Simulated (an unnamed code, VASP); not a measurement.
# BaSrTi2O6 in two plane-wave programs

One calculation is typed for both programs; each brings its own data sets. How far apart do they land? Of the first pair: The structure shown is the start of the unnamed-code relaxation below; VASP solves that cell, so the two are compared at the walk's first step.

Calculated with the unnamed code; plane waves, with VASP 6.6.1 beside it; PBEsol.

**1. The structure**

The cell holds 30 atoms: 3 Sr, 18 O, 6 Ti and 3 Ba. Its edges and angles: a = 3.953 Å, b = 3.953 Å, c = 23.718 Å, α = 90.0°, β = 90.0°, γ = 90.0°. It derives from SrTiO3. The structure's axis is c.

**2. The unnamed code: relaxation, PBEsol**

The unnamed code runs on its PAW soft_1 files.

The two programs are compared at the cell with which this relaxation starts, whose forces are those of its first step.

File input.yaml:

```yaml
crystal:
  lattice:
    - [3.9525, 0.0, 0.0]
    - [0.0, 3.9525, 0.0]
    - [0.0, 0.0, 23.7184250474]
  atoms:
    - { symbol: Sr, position: [0.0, 0.0, 0.0426679979] }
    - { symbol: O, position: [0.5, 0.5, 0.0426679979] }
    - { symbol: Ti, position: [0.5, 0.5, 0.1239986688] }
    - { symbol: O, position: [0.5, 0.0, 0.1239986688] }
    - { symbol: O, position: [0.0, 0.5, 0.1239986688] }
    - { symbol: Sr, position: [0.0, 0.0, 0.2053293396] }
    - { symbol: O, position: [0.5, 0.5, 0.2053293396] }
    - { symbol: Ti, position: [0.5, 0.5, 0.2866600105] }
    - { symbol: O, position: [0.5, 0.0, 0.2866600105] }
    - { symbol: O, position: [0.0, 0.5, 0.2866600105] }
    - { symbol: Sr, position: [0.0, 0.0, 0.3679906813] }
    - { symbol: O, position: [0.5, 0.5, 0.3679906813] }
    - { symbol: Ti, position: [0.5, 0.5, 0.4493213522] }
    - { symbol: O, position: [0.5, 0.0, 0.4493213522] }
    - { symbol: O, position: [0.0, 0.5, 0.4493213522] }
    - { symbol: Ba, position: [0.0, 0.0, 0.530652023] }
    - { symbol: O, position: [0.5, 0.5, 0.530652023] }
    - { symbol: Ti, position: [0.5, 0.5, 0.6159880188] }
    - { symbol: O, position: [0.5, 0.0, 0.6159880188] }
    - { symbol: O, position: [0.0, 0.5, 0.6159880188] }
    - { symbol: Ba, position: [0.0, 0.0, 0.7013240146] }
    - { symbol: O, position: [0.5, 0.5, 0.7013240146] }
    - { symbol: Ti, position: [0.5, 0.5, 0.7866600105] }
    - { symbol: O, position: [0.5, 0.0, 0.7866600105] }
    - { symbol: O, position: [0.0, 0.5, 0.7866600105] }
    - { symbol: Ba, position: [0.0, 0.0, 0.8719960063] }
    - { symbol: O, position: [0.5, 0.5, 0.8719960063] }
    - { symbol: Ti, position: [0.5, 0.5, 0.9573320021] }
    - { symbol: O, position: [0.5, 0.0, 0.9573320021] }
    - { symbol: O, position: [0.0, 0.5, 0.9573320021] }
kpoints:
  mp_grid: { grid: [6, 6, 2] }
hamiltonian:
  xc: pbesol
  pseudopotentials: { kind: paw, paw: { folder: soft_1 }, xc_functional: pbe }
scf:
  occupations: { method: fermi_dirac, width: 0.02 }
relax:
  f_tol: 0.015
  max_steps: 100
  cell: {}
```

Run with:

```
$ dft run input.yaml --threads 3 --pin off --max-ram 92160MiB --backend cuda --events-out ev --progress --plain --runs-dir out --devices 1 --max-vram 13GiB
```

Numbers of over 12 decimals in the logs are rounded to 6 here.

The log of the run:

```text
GPUs: using 1 of 1 available (devices: 1).
Engine: dft, x86_64-unknown-linux-gnu
Pseudopotentials: kind: paw
Pseudopotential: Sr, paw, valence charge 10, recommended cutoff 420 eV (normal), soft_1/Sr.paw
Pseudopotential: O, paw, valence charge 6, recommended cutoff 420 eV (normal), soft_1/O.paw
Pseudopotential: Ti, paw, valence charge 12, recommended cutoff 420 eV (normal), soft_1/Ti.paw
Pseudopotential: Ba, paw, valence charge 10, recommended cutoff 420 eV (normal), soft_1/Ba.paw
Functional definition: PBEsol
  exchange = pbesol_x
  correlation = pbesol_c
device memory: the entry about to start is reckoned to put 6.1 GiB on a device that reports 37.1 GiB free (of which the cap on the GPU budget leaves the run 13.0 GiB)
GPU FFT provider: cuFFT
GPU libraries: cuBLAS 13.8.2, cuFFT 12.4.0, cuSOLVER 12.3.4
Crystal: 30 atoms, lattice volume = 370.535 Å³
Basis set: ecut = 420 eV, 7271 PW (Γ), exchange–correlation on 54×54×320 points (8 copies of the dense FFT grid, shifted against one another)
Bands: 150, of which v1, the nominal top of the filled ones, is band 120 counted from 1 (119 counted from 0)
Symmetry: 8 space group operations
Space group: P4mm (ITA 99), of the structure as read, at distance tolerance 7.2e-5 Å
k-points: 20 of 72
Non-local potential: Sr, projectors of the file, l = 0: 3, l = 1: 2, l = 2: 2
Non-local potential: O, projectors of the file, l = 0: 2, l = 1: 2, l = 2: 1
Non-local potential: Ti, projectors of the file, l = 0: 3, l = 1: 2, l = 2: 3, l = 3: 1
Non-local potential: Ba, projectors of the file, l = 0: 3, l = 1: 2, l = 2: 2, l = 3: 2
PAW form: soft (Blöchl's): semilocal exchange-correlation on the pseudo side does not see the compensation charge
PAW frozen core: Sr, regenerated for the run's functional, and the local potential with it (the file was generated under x = pbe(κ = 0.804, μ = 0.219515), c = pbe(β = 0.066725))
PAW frozen core: O, regenerated for the run's functional, and the local potential with it (the file was generated under x = pbe(κ = 0.804, μ = 0.219515), c = pbe(β = 0.066725))
PAW frozen core: Ti, regenerated for the run's functional, and the local potential with it (the file was generated under x = pbe(κ = 0.804, μ = 0.219515), c = pbe(β = 0.066725))
PAW frozen core: Ba, regenerated for the run's functional, and the local potential with it (the file was generated under x = pbe(κ = 0.804, μ = 0.219515), c = pbe(β = 0.066725))
PAW one-centre angular grid: Sr, 110 points (default); XC on 64 Gauss nodes
PAW one-centre angular grid: O, 110 points (default); XC on 64 Gauss nodes
PAW one-centre angular grid: Ti, 590 points (default); XC on 64 Gauss nodes
PAW one-centre angular grid: Ba, 194 points (default); XC on 64 Gauss nodes
Initial density: superposition of atomic densities (chi_scale 0.1, normalization cell, long waves 54 % of neutral atoms (reshape's long-wave potential 1.54 eV rms, cloud 2.81 Å wide))
Initial wavefunctions: pseudopotential atomic-orbital guess
GPU buffer pool allocated for 116640 grid points (all kernels)
GPU transforms: local potential and band sums: pruned to the plane-wave sphere, on 27×27×160
Functional: x = pbesol(κ = 0.804, μ = 0.123457), c = pbesol(β = 0.046)
SCF iter   1: F=—  HF=-53057.085430 eV  |F-HF|=—  |Δ(HF+E_count)|=         —  Δρ=5.52e-2  dr2=1.54e1  ethr=3.10e-3  ⟨swp⟩=6.7  Hψ=11975  notcnv=0  defer=170
preconditioner: auto → Kerker (q_TF=auto, 2.538 Å⁻¹)  [metal: Δε(μ)=0.019 eV  Ē_g=11.885 eV  σ=0.020 eV  W_gap=0.24  n_scr=114 (ndim 8)  ℏωp=25.9 eV  f_vac=0.000  D(μ)=1.55/eV (n_scr^D=6)]
SCF iter   2: F=—  HF=-53055.800916 eV  |F-HF|=—  |Δ(HF+E_count)|=    1.28e0  Δρ=2.90e-2  dr2=7.49e0  ethr=3.10e-3  ⟨swp⟩=2.3  Hψ=4463  notcnv=0  defer=456
SCF iter   3: F=—  HF=-53054.949572 eV  |F-HF|=—  |Δ(HF+E_count)|=   8.51e-1  Δρ=8.88e-3  dr2=3.46e0  ethr=3.10e-3  ⟨swp⟩=2.2  Hψ=4148  notcnv=0  defer=456
SCF iter   4: F=—  HF=-53054.768186 eV  |F-HF|=—  |Δ(HF+E_count)|=   1.81e-1  Δρ=4.23e-3  dr2=2.62e0  ethr=1.44e-3  ⟨swp⟩=2.0  Hψ=3174  notcnv=0  defer=456
SCF iter   5: F=—  HF=-53054.670829 eV  |F-HF|=—  |Δ(HF+E_count)|=   9.74e-2  Δρ=3.47e-3  dr2=1.44e0  ethr=1.09e-3  ⟨swp⟩=1.8  Hψ=3012  notcnv=0  defer=455
SCF iter   6: F=—  HF=-53054.579841 eV  |F-HF|=—  |Δ(HF+E_count)|=   9.10e-2  Δρ=3.75e-3  dr2=7.54e-1  ethr=6.00e-4  ⟨swp⟩=2.8  Hψ=3057  notcnv=0  defer=455
SCF iter   7: F=—  HF=-53054.519304 eV  |F-HF|=—  |Δ(HF+E_count)|=   6.05e-2  Δρ=2.77e-3  dr2=3.86e-1  ethr=3.14e-4  ⟨swp⟩=2.8  Hψ=3351  notcnv=0  defer=452
SCF iter   8: F=—  HF=-53054.469683 eV  |F-HF|=—  |Δ(HF+E_count)|=   4.96e-2  Δρ=1.75e-3  dr2=7.79e-2  ethr=1.61e-4  ⟨swp⟩=4.3  Hψ=5346  notcnv=0  defer=463
SCF iter   9: F=—  HF=-53054.458002 eV  |F-HF|=—  |Δ(HF+E_count)|=   1.17e-2  Δρ=7.17e-4  dr2=1.86e-2  ethr=3.25e-5  ⟨swp⟩=4.8  Hψ=3744  notcnv=0  defer=470
[...]
k-point 1: bands = [... 116 lower, 9.9247, 9.9247, 10.0245, 10.0245, 12.0501, 12.0814, 12.1320, 12.1354, ... 26 higher]
  k-point 2: bands = [... 116 lower, 9.6254, 9.6509, 9.8576, 9.8621, 12.0950, 12.5823, 12.5903, 12.6255, ... 26 higher]
  k-point 19: bands = [... 116 lower, 10.1895, 10.1895, 10.2172, 10.2518, 14.0141, 14.0141, 14.0534, 14.0534, ... 26 higher]
--- Relaxed structure (7 steps of the walk, 7 accepted, 2 SCFs on fresh bases) ---
  F+E_penalty+E_count = -53054.62953696 eV   max|allowed force component| = 1.841e-3 eV/Å   (the final SCF, on the basis selected at the relaxed cell)
  cell:  # Å, volume = 364.6175 Å³
    - [3.931328, 0, -5.866519601029393e-18]
    - [0, 3.931328, 0]
    - [-3.5204201251389904e-17, 0, 23.591680]
  atoms:
    - { symbol: Sr, position: [-3.726305145933269e-18, 0, 0.039472] }
    - { symbol: O, position: [0.500000, 0.500000, 0.039336] }
    - { symbol: Ti, position: [0.500000, 0.500000, 0.121370] }
    - { symbol: O, position: [0.500000, 0, 0.121402] }
    - { symbol: O, position: [-3.0274746350050294e-18, 0.500000, 0.121402] }
    - { symbol: Sr, position: [-2.3354387101486e-18, 0, 0.203326] }
    - { symbol: O, position: [0.500000, 0.500000, 0.203326] }
    - { symbol: Ti, position: [0.500000, 0.500000, 0.285284] }
    - { symbol: O, position: [0.500000, 0, 0.285251] }
    - { symbol: O, position: [-1.6431879535114742e-18, 0.500000, 0.285251] }
    - { symbol: Sr, position: [-9.390132949667486e-19, 0, 0.367185] }
    - { symbol: O, position: [0.500000, 0.500000, 0.367315] }
    - { symbol: Ti, position: [0.500000, 0.500000, 0.449024] }
    - { symbol: O, position: [0.500000, 0, 0.447892] }
    - { symbol: O, position: [-1.666639532572197e-18, 0.500000, 0.447892] }
    - { symbol: Ba, position: [3.562091288091441e-18, 0, 0.533707] }
    - { symbol: O, position: [0.500000, 0.500000, 0.533981] }
    - { symbol: Ti, position: [0.500000, 0.500000, 0.618568] }
    - { symbol: O, position: [0.500000, 0, 0.618516] }
    - { symbol: O, position: [2.9476652865787377e-18, 0.500000, 0.618516] }
    - { symbol: Ba, position: [2.3351122333822743e-18, 0, 0.703327] }
    - { symbol: O, position: [0.500000, 0.500000, 0.703326] }
    - { symbol: Ti, position: [0.500000, 0.500000, 0.788087] }
    - { symbol: O, position: [0.500000, 0, 0.788136] }
    - { symbol: O, position: [1.7212281288661735e-18, 0.500000, 0.788136] }
    - { symbol: Ba, position: [1.1095018117947462e-18, 0, 0.872948] }
    - { symbol: O, position: [0.500000, 0.500000, 0.872670] }
    - { symbol: Ti, position: [0.500000, 0.500000, 0.957631] }
    - { symbol: O, position: [0.500000, 0, 0.958761] }
    - { symbol: O, position: [1.6661492973674876e-18, 0.500000, 0.958761] }
```

Run time: 39 s. Hardware: 1 × NVIDIA H100 80GB HBM3 (shared by up to 6 runs) with 3 threads of AMD EPYC 7R13 (Zen 3), shared host; peak memory 1.1 GiB.

Reading the cycles: dr2 is the Hartree energy of the density residual (eV), the measure of convergence; HF is the Harris–Foulkes estimate of the energy, which meets the free energy F at convergence.

[end of part 1 of 3]

[Lines on the potential files, build, host, timing and source positions are cut from VASP's logs without a mark.]

[Logs are printed without paths, hosts, clocks, repeated set-up lines and the standing remarks that a program may print on its own settings, such as how far it seeks lower states.]

[Hosts, paths, dates, database ids (printed as entryN), source tags and the programs' standing remarks are cut or masked in the printed files.]

[VASP runs that did not converge can be left out without a line of their own.]
